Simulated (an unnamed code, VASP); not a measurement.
**Hf2NO2 in two plane-wave programs**

Wanted: the spread between two codes on one cell, functional and k mesh. The structure shown is the end of the unnamed-code relaxation below.

Calculated with the unnamed code; plane waves, with VASP 6.6.1 beside it; PBEsol.

**1. Starting point**

The cell holds 5 atoms: 1 N, 2 Hf and 2 O. Cell: a = 3.195 Å, b = 3.195 Å, c = 32.600 Å, α = 90.0°, β = 90.0°, γ = 120.0°. Vacuum lies along c.

Coordinates:

```
N Hf O
1.0
     3.19455    0.00000    0.00000
    -1.59728    2.76656    0.00000
     0.00000    0.00000   32.60000
N Hf O
1 2 2
Direct
  0.00000 0.00000 0.30675
  0.33333 0.66667 0.34739
  0.66667 0.33333 0.26611
  0.66667 0.33333 0.37754
  0.33333 0.66667 0.23596
```

**2. The unnamed code: relaxation, PBEsol**

The unnamed code runs on its PAW soft_1 files.

This run makes the geometry at which the two programs are then compared.

The input, input.yaml:

```yaml
crystal:
  lattice:
    - [3.1947084955, 0.0, 0.0]
    - [-1.5973542478, 2.7666987148, 0.0]
    - [0.0, 0.0, 32.6]
  atoms:
    - { symbol: "N", position: [0.0, 0.0, 0.3067484663] }
    - { symbol: Hf, position: [0.3333333333, 0.6666666667, 0.3473919728] }
    - { symbol: Hf, position: [0.6666666667, 0.3333333333, 0.2661049597] }
    - { symbol: O, position: [0.6666666667, 0.3333333333, 0.3775313749] }
    - { symbol: O, position: [0.3333333333, 0.6666666667, 0.2359655576] }
  periodic: [true, true, false]
kpoints:
  mp_grid: { grid: [12, 12, 1] }
hamiltonian:
  xc: pbesol
  pseudopotentials: { kind: paw, paw: { folder: soft_1 }, xc_functional: pbe }
scf:
  occupations: { method: methfessel_paxton, width: 0.2 }
output:
  forces: true
  stress: true
  eigenvalues: true
  write_density: true
  write_potential: true
  elf: true
  volumetric_format: npy
relax:
  adjacent_minimum: "off"
  f_tol: 0.001
  max_steps: 60
  cell: { stress_2d_tol: 0.002 }
```

Started as:

```console
dft run input.yaml --threads 4 --pin off --max-ram 16384MiB --backend cpu --events-out ev --progress --plain --runs-dir out
```

Numbers of over 12 decimals in the logs are rounded to 6 here.

Log:

```text
Engine: dft, aarch64-unknown-linux-gnu
Pseudopotentials: kind: paw
Pseudopotential: N, paw, valence charge 5, recommended cutoff 420 eV (normal), soft_1/N.paw
Pseudopotential: Hf, paw, valence charge 26, recommended cutoff 420 eV (normal), soft_1/Hf.paw
Pseudopotential: O, paw, valence charge 6, recommended cutoff 420 eV (normal), soft_1/O.paw
Functional definition: PBEsol
  exchange = pbesol_x
  correlation = pbesol_c
Crystal: 5 atoms, lattice volume = 288.145 Å³
Basis set: ecut = 420 eV, 5737 PW (Γ), exchange–correlation on 48×48×450 points (8 copies of the dense FFT grid, shifted against one another)
Bands: 42, of which v1, the nominal top of the filled ones, is band 35 counted from 1 (34 counted from 0)
Symmetry: 12 space group operations
Space group: P-3m1 (ITA 164), of the structure as read, at distance tolerance 6.6e-5 Å
k-points: 19 of 144
Non-local potential: N, projectors of the file, l = 0: 2, l = 1: 2, l = 2: 1
Non-local potential: Hf, projectors of the file, l = 0: 3, l = 1: 2, l = 2: 2, l = 3: 3
Non-local potential: O, projectors of the file, l = 0: 2, l = 1: 2, l = 2: 1
PAW form: soft (Blöchl's): semilocal exchange-correlation on the pseudo side does not see the compensation charge
PAW frozen core: N, regenerated for the run's functional, and the local potential with it (the file was generated under x = pbe(κ = 0.804, μ = 0.219515), c = pbe(β = 0.066725))
PAW frozen core: Hf, regenerated for the run's functional, and the local potential with it (the file was generated under x = pbe(κ = 0.804, μ = 0.219515), c = pbe(β = 0.066725))
PAW frozen core: O, regenerated for the run's functional, and the local potential with it (the file was generated under x = pbe(κ = 0.804, μ = 0.219515), c = pbe(β = 0.066725))
PAW one-centre angular grid: N, 110 points (default); XC on 64 Gauss nodes
PAW one-centre angular grid: Hf, 590 points (default); XC on 64 Gauss nodes
PAW one-centre angular grid: O, 110 points (default); XC on 64 Gauss nodes
Initial density: superposition of atomic densities (neutral atoms: chi_scale 0, normalization atom)
Initial wavefunctions: pseudopotential atomic-orbital guess
Functional: x = pbesol(κ = 0.804, μ = 0.123457), c = pbesol(β = 0.046)
SCF iter   1: F=—  HF=-32710.884990 eV  |F-HF|=—  |Δ(HF+E_count)|=         —  Δρ=7.48e-2  dr2=1.86e1  ethr=3.10e-3  ⟨swp⟩=11.1  Hψ=4773  notcnv=0
preconditioner: auto → LDOS  [insulator: Δε(μ)=0.234 eV  Ē_g=17.763 eV  σ=0.200 eV  W_gap=0.76  n_scr=22 (ndim 8)  ℏωp=17.6 eV  f_vac=0.764  D(μ)=0.96/eV (n_scr^D=8)  ε∞_Penn≈2.0  β→1.0]
SCF iter   2: F=—  HF=-32711.172055 eV  |F-HF|=—  |Δ(HF+E_count)|=   2.87e-1  S|Δr|=    0.00e0  Δρ=9.35e-2  dr2=2.22e1  ethr=3.10e-3  ⟨swp⟩=5.6  Hψ=2727  notcnv=0  defer=37
SCF iter   3: F=—  HF=-32705.823364 eV  |F-HF|=—  |Δ(HF+E_count)|=    5.35e0  S|Δr|=    0.00e0  Δρ=1.11e-2  dr2=1.42e-1  ethr=3.10e-3  ⟨swp⟩=4.9  Hψ=2458  notcnv=0  defer=37
SCF iter   4: F=—  HF=-32705.834553 eV  |F-HF|=—  |Δ(HF+E_count)|=   1.12e-2  S|Δr|=    0.00e0  Δρ=2.35e-3  dr2=1.02e-2  ethr=2.06e-4  ⟨swp⟩=3.1  Hψ=2032  notcnv=0  defer=37
SCF iter   5: F=—  HF=-32705.819864 eV  |F-HF|=—  |Δ(HF+E_count)|=   1.47e-2  S|Δr|=    0.00e0  Δρ=1.40e-3  dr2=2.82e-3  ethr=1.47e-5  ⟨swp⟩=4.6  Hψ=2318  notcnv=0  defer=37
SCF iter   6: F=—  HF=-32705.818106 eV  |F-HF|=—  |Δ(HF+E_count)|=   1.76e-3  S|Δr|=    0.00e0  Δρ=4.21e-4  dr2=2.06e-4  ethr=4.09e-6  ⟨swp⟩=3.3  Hψ=1735  notcnv=0  defer=37
SCF iter   7: F=—  HF=-32705.818317 eV  |F-HF|=—  |Δ(HF+E_count)|=   2.11e-4  S|Δr|=    0.00e0  Δρ=1.63e-4  dr2=5.07e-5  ethr=2.99e-7  ⟨swp⟩=3.4  Hψ=1975  notcnv=0  defer=37
SCF iter   8: F=—  HF=-32705.818110 eV  |F-HF|=—  |Δ(HF+E_count)|=   2.07e-4  S|Δr|=    0.00e0  Δρ=5.63e-5  dr2=4.22e-6  ethr=7.35e-8  ⟨swp⟩=3.2  Hψ=1769  notcnv=0  defer=37
SCF iter   9: F=—  HF=-32705.818111 eV  |F-HF|=—  |Δ(HF+E_count)|=   8.47e-7  S|Δr|=    0.00e0  Δρ=1.41e-5  dr2=4.48e-7  ethr=6.12e-9  ⟨swp⟩=4.0  Hψ=2079  notcnv=0  defer=37
iter 10 did not close the SCF: its close was put off until two iterations running show no level that it waits for move by more than its bar (scf_convergence_deferred on its scf_iter line)
SCF iter  10: F=-32705.818111 eV  HF=-32705.818111 eV  |F-HF|=8.22e-8  |Δ(HF+E_count)|=   3.93e-7  S|Δr|=    0.00e0  Δρ=2.25e-6  dr2=9.14e-9  ethr=1.00e-12  ⟨swp⟩=12.6  Hψ=17899  notcnv=0
iter 11 did not close the SCF: its close was put off until two iterations running show no level that it waits for move by more than its bar (scf_convergence_deferred on its scf_iter line)
SCF iter  11: F=-32705.818111 eV  HF=-32705.818111 eV  |F-HF|=1.80e-8  |Δ(HF+E_count)|=   6.73e-8  S|Δr|=    0.00e0  Δρ=6.22e-7  dr2=1.32e-9  ethr=1.32e-11  ⟨swp⟩=12.8  Hψ=8633  notcnv=0
[...]
SCF iter   2: F=—  HF=-32705.818119 eV  |F-HF|=—  |Δ(HF+E_count)|=   1.86e-4  S|Δr|=    0.00e0  Δρ=7.88e-7  dr2=1.79e-9  ethr=1.74e-12  ⟨swp⟩=8.8  Hψ=5291  notcnv=0
SCF iter   3: F=—  HF=-32705.818119 eV  |F-HF|=—  |Δ(HF+E_count)|=   2.46e-9  S|Δr|=    0.00e0  Δρ=2.89e-7  dr2=2.41e-10  ethr=1.74e-12  ⟨swp⟩=3.0  Hψ=1574  notcnv=0
SCF iter   4: F=—  HF=-32705.818119 eV  |F-HF|=—  |Δ(HF+E_count)|=  1.82e-10  S|Δr|=    0.00e0  Δρ=2.47e-7  dr2=1.96e-10  ethr=3.49e-13 (applied; sched 1.00e-12)  ⟨swp⟩=3.3  Hψ=1763  notcnv=0
SCF iter   5: F=—  HF=-32705.818119 eV  |F-HF|=—  |Δ(HF+E_count)|=  1.93e-10  S|Δr|=    0.00e0  Δρ=1.66e-7  dr2=9.90e-11  ethr=2.84e-13 (applied; sched 1.00e-12)  ⟨swp⟩=1.4  Hψ=819  notcnv=0
SCF iter   6: F=—  HF=-32705.818119 eV  |F-HF|=—  |Δ(HF+E_count)|=  3.64e-11  S|Δr|=    0.00e0  Δρ=7.86e-8  dr2=1.57e-11  ethr=1.43e-13 (applied; sched 1.00e-12)  ⟨swp⟩=3.3  Hψ=1598  notcnv=0
SCF iter   7: F=—  HF=-32705.818119 eV  |F-HF|=—  |Δ(HF+E_count)|=  1.46e-11  S|Δr|=    0.00e0  Δρ=8.46e-9  dr2=1.23e-13  ethr=2.28e-14 (applied; sched 1.00e-12)  ⟨swp⟩=3.1  Hψ=1581  notcnv=0
SCF iter   8: F=-32705.818119 eV  HF=-32705.818119 eV  |F-HF|=1.46e-11  |Δ(HF+E_count)|=  1.16e-10  S|Δr|=    0.00e0  Δρ=4.48e-9  dr2=3.73e-14  ethr=1.00e-12  ⟨swp⟩=17.6  Hψ=7092  notcnv=0
SCF 6 converged in 8 iterations: F = -32705.818119 eV  dr2 = 3.73e-14
relax step   6: F+E_penalty+E_count = -32705.81811906 eV  Δ(F+E_penalty+E_count) = +1.007e-5 eV  max|allowed force component| = 2.158e-4 eV/Å  Δτ_max = 0.0000 Å  P = -0.002 N/m  Ω = 288.117 Å³  fix = [c, alpha, beta]  reactions: c -0.000 N/m  stress off target by 1.69e-3 N/m on what of the cell is left free  SCF on the basis re-selected at this cell (its energy is not comparable with the rows above)  (8 SCF iters)
basis re-selected at this cell: Δ(F+E_penalty+E_count) = +1.007e-5 eV, ΔP = -0.000 N/m vs the last step (what re-selecting the basis moved, of the pressure what is left beyond the Pulay correction that the steps carried, after the strain that the cell walked since its last selection, with what the two solves' SCF thresholds leave and, on support functions, any second-order correction that the steps lacked; it is no m [...]
WARN: The output density's exchange-correlation potential varies sharply where the density is thin. Do not read a vacuum level from v_tot or v_xc, or from such a field of the output density. On a cell that repeats whose density bears no net charge and no dipole along the vacuum's axis use v_es (v_loc + v_h of the components); under efield.dipole_correction with no amplitude use v_es + v_field, which holds any externa [...]
SCF converged after 8 iterations
Stability not checked: this state was not tested for a lower state beside it, because cold or Methfessel-Paxton smearing, or corrected tetrahedra, fill the levels in a way that the test cannot read (fill_not_monotonic; see scf.lower_state_search)
Free energy (F): -32705.818119 eV
Harris-Foulkes:  -32705.818119 eV  (|F-HF|=1.46e-11)
Internal energy: -32705.809071 eV  (E = F + TS)
E sigma→0 (E₀):  -32705.815857 eV
Entropy (-TS):   -0.009048 eV (-1.810 meV/atom)
Fermi energy:    -4.629327 eV
--- Per-component energies (eV) ---
  E_band       = -1525.233151
  E_kinetic    = 1281.005624
  E_local      = -322941.734770  (includes V_loc(G=0)·N_el)
  E_nonlocal   = 279.149017
  E_hartree    = 160430.837506
  E_xc         = -730.066710
  E_vxc        = -766.566649  (∫ρ·V_xc dr)
  E_paw        = -15594.130792  (= ΣΔE_a)
  E_vpaw       = -238.763906  (= ΣTr[D̂ρ^β])
  E_aug_tail   = 0.002482  (compensation charges beyond the density's cutoff)
  E_ewald      = 144566.527785
  E_core_change = 2.600787  (= ΣΔE_core)
  E_smearing   = -0.009048  (= −TS)
  E_closure    = -0.000000  (closes the sum)
  Σ components = -32705.818119   (vs F -32705.818119, Δ=0.00e0)
--- Forces (eV/Å), atoms counted from 1 ---
  atom   1  N     -0.00000000     0.00000000     0.00000000
  atom   2  Hf     0.00000000    -0.00000000     0.00021575
  atom   3  Hf    -0.00000000     0.00000000    -0.00021575
  atom   4  O      0.00000000     0.00000000    -0.00019135
  atom   5  O     -0.00000000    -0.00000000     0.00019135
  max |Σ_I F_I| component: 1.85e-17 eV/Å
--- 2D stress c σ (N/m, compression-positive) ---
       -0.001694      -0.000000       0.000000
       -0.000000      -0.001694       0.000000
        0.000000       0.000000      -0.000000
  P = ½ c Tr σ = -0.0017 N/m
--- Band table (eV; the first three rows and the last of 19) ---
  k-point 0: bands = [... 31 lower, -8.4292, -7.9467, -7.9467, -3.9898, -3.9898, -3.8509, -2.1487, -2.0521, ... 3 higher]
  k-point 1: bands = [... 31 lower, -8.4293, -8.2422, -8.1181, -4.1591, -3.7477, -3.6937, -2.1341, -1.9922, ... 3 higher]
  k-point 2: bands = [... 31 lower, -9.3162, -8.4737, -8.0965, -4.6068, -3.3214, -3.1986, -1.9091, -1.7315, ... 3 higher]
  k-point 18: bands = [... 31 lower, -9.7515, -9.1064, -9.1064, -3.4999, -2.9088, -2.9088, -1.6264, -1.0007, ... 3 higher]
  ° read free of the cell's end (the report's vacuum.weakly_bound_levels)
--- Relaxed structure (5 steps of the walk, 4 accepted, 1 SCFs on fresh bases) ---
  F+E_penalty+E_count = -32705.81811906 eV   max|allowed force component| = 2.158e-4 eV/Å   (the final SCF, on the basis selected at the relaxed cell)
  cell:  # Å, volume = 288.1167 Å³
    - [3.194553, 2.8866093986545542e-11, 0]
    - [-1.597277, 2.766564, 0]
    - [0, 0, 32.6]
  atoms:
    - { symbol: N, position: [0, 0, 0.30674846626] }
    - { symbol: Hf, position: [0.333333, 0.666667, 0.347392] }
    - { symbol: Hf, position: [0.666667, 0.333333, 0.266105] }
    - { symbol: O, position: [0.666667, 0.333333, 0.377540] }
    - { symbol: O, position: [0.333333, 0.666667, 0.235957] }
```

It took 37 s on 4 threads of Arm Neoverse V1, shared host; peak memory 0.78 GiB.

Reading the cycles: dr2 is the Hartree energy of the density residual (eV), the measure of convergence; HF is the Harris–Foulkes estimate of the energy, which meets the free energy F at convergence.

(Part 1 of 2 ends here.)

[Lines on the potential files, build, host, timing and source positions are cut from VASP's logs without a mark.]

[Logs are printed without paths, hosts, clocks, repeated set-up lines and the standing remarks that a program may print on its own settings, such as how far it seeks lower states.]

[Hosts, paths, dates, database ids (printed as entryN), source tags and the programs' standing remarks are cut or masked in the printed files.]

[VASP runs that did not converge can be left out without a line of their own.]
